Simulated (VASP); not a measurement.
```yaml
crystal:
  lattice:
    - [0.00000, 2.90064, 3.02964]
    - [2.89570, 0.00000, 3.02964]
    - [2.89570, 2.90064, 0.00000]
  atoms:
    - { symbol: Eu, position: [0.00000, 0.00000, 0.00000] }
    - { symbol: S, position: [0.48551, 0.51449, 0.51449] }
```

The base run (VASP): PBE GGA, plane waves, VASP's PBE PAW potentials (set 64). Numerical set-up: 400 eV cut-off, 7×7×7 Γ-centred mesh, Gaussian smearing of 0.050 eV, potentials Eu_2 S.

The 4f electrons are frozen in the core of the lanthanide potential, so 4f levels, which can set the real gap, and their magnetism are missing.

One setting is varied; ΔE counts from the base run. The base run took about 10 core-seconds. The timings are rough (shared machines, no repeats); factors under 2 mean little.

Pressures at a finite cut-off, here 400 eV, hold a Pulay part, which wasn't tested here.

```json
[
 {"setting": "PREC = Low", "cost over the base run": "about 1/2", "electronic steps": "12", "ΔE (meV/atom)": "-0.1", "pressure (GPa)": "0.27"},
 {"setting": "PREC = Normal", "cost over the base run": "within a factor of 2", "electronic steps": "12", "ΔE (meV/atom)": "0.0", "pressure (GPa)": "0.27"},
 {"setting": "PREC = Single", "cost over the base run": "within a factor of 2", "electronic steps": "12", "ΔE (meV/atom)": "0.0", "pressure (GPa)": "0.27"},
 {"setting": "LASPH = .FALSE.", "cost over the base run": "within a factor of 2", "electronic steps": "12", "ΔE (meV/atom)": "0.1", "pressure (GPa)": "0.28"},
 {"setting": "base run", "cost over the base run": "reference", "electronic steps": "12", "ΔE (meV/atom)": "0.0", "pressure (GPa)": "0.27"},
 {"setting": "ADDGRID = .TRUE.", "cost over the base run": "within a factor of 2", "electronic steps": "12", "ΔE (meV/atom)": "0.0", "pressure (GPa)": "0.27"},
 {"setting": "LREAL = Auto", "cost over the base run": "?", "electronic steps": "12", "ΔE (meV/atom)": "?", "pressure (GPa)": "0.27"}
]
```

Problem. Fill in the missing entries.

Solution. 
- LREAL = Auto, cost over the base run: about 2 times
- LREAL = Auto, ΔE (meV/atom): -0.3

Left out are runs that failed, have no time on record or changed the cell.

The compound is EuS in the rock salt structure. The cell was not relaxed at this level, it is distorted from the ideal structure.
